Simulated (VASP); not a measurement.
```
CELL_PARAMETERS angstrom
      0.00000     3.32551     3.26372
      3.38350     0.00000     3.26372
      3.38350     3.32551     0.00000
ATOMIC_POSITIONS crystal
  Sr 0.00000 0.00000 0.00000
  Te 0.48721 0.51279 0.51279
```

The base run (VASP): PBE GGA, plane waves, VASP's PBE PAW potentials (set 64). Numerical set-up: 400 eV cut-off, 6×6×6 Γ-centred mesh, Gaussian smearing of 0.050 eV, potentials Sr_sv Te.

One setting is varied; ΔE counts from the base run. The base run took about 40 core-seconds. Costs are core time on shared hosts, one run each; read them as rough ratios.

```
setting                              cost over the base run  electronic steps  ΔE (meV/atom)
-----------------------------------  ----------------------  ----------------  -------------
base run                                          reference                12            0.0
AMIX = 0.2, BMIX = 0.0001, IMIX = 4    within a factor of 2                13            0.0
AMIX = 1.0, BMIX = 1.0, IMIX = 4       within a factor of 2                13            0.0
AMIX = 1.0, BMIX = 3.0, IMIX = 4       within a factor of 2                13            0.0
AMIX = 0.1, BMIX = 0.0001, IMIX = 1           about 3 times                58            0.0
AMIX = 0.2, BMIX = 3.0, IMIX = 1                          ?                 ?            0.0
```

### Question
What belongs in the gaps?

### Answer

- AMIX = 0.2, BMIX = 3.0, IMIX = 1, cost over the base run: about 5 times
- AMIX = 0.2, BMIX = 3.0, IMIX = 1, electronic steps: 72

Left out are runs that failed, have no time on record or changed the cell.

The compound is SrTe in the rock salt structure. The cell was not relaxed at this level, it is distorted from the ideal structure.
